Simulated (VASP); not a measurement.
Calculation: PBEsol GGA, VASP's PBE PAW potentials (set 64) (plane waves; VASP). For the alloy's cell: Settings: 400 eV cut-off, 7×7×2 Γ-centred mesh, tetrahedra with Blöchl corrections, potentials Cd Se S.

```csv
end member,E (eV/atom),V (Å³/atom),gap (eV)
CdS (zinc blende),-3.4060,24.72,1.01
CdSe (zinc blende),-3.0875,28.09,0.48
```

An ordered cell with a fraction 0.25 of the second end member relaxes to

Space group R3m, hexagonal axes (No. 160); a = b = 4.164 Å, c = 40.822 Å, α = β = 90.00°, γ = 120.00°

```tsv
atom	site	symmetry	x	y	z
Cd	3a	3m	0.0000	0.0000	0.0027
Cd	3a	3m	0.0000	0.0000	0.2474
Cd	3a	3m	0.0000	0.0000	0.4992
Cd	3a	3m	0.0000	0.0000	0.7508
Se	3a	3m	0.0000	0.0000	0.3118
S	3a	3m	0.0000	0.0000	0.5610
S	3a	3m	0.0000	0.0000	0.8127
S	3a	3m	0.0000	0.0000	0.0644
```
(The calculation used a cell of 8 atoms; values per cell refer to that cell.)

Question: Estimate the mixing energy, the deviation from a linear volume and the gap.

Answer: Its energy is -3.3205 eV/atom, so the mixing energy is 6 meV/atom. The volume of 25.54 Å³/atom lies -0.1 % from the linear mean. The gap is 0.66 eV against a linear mean of 0.88 eV, a bowing parameter of 1.2 eV for this ordering.
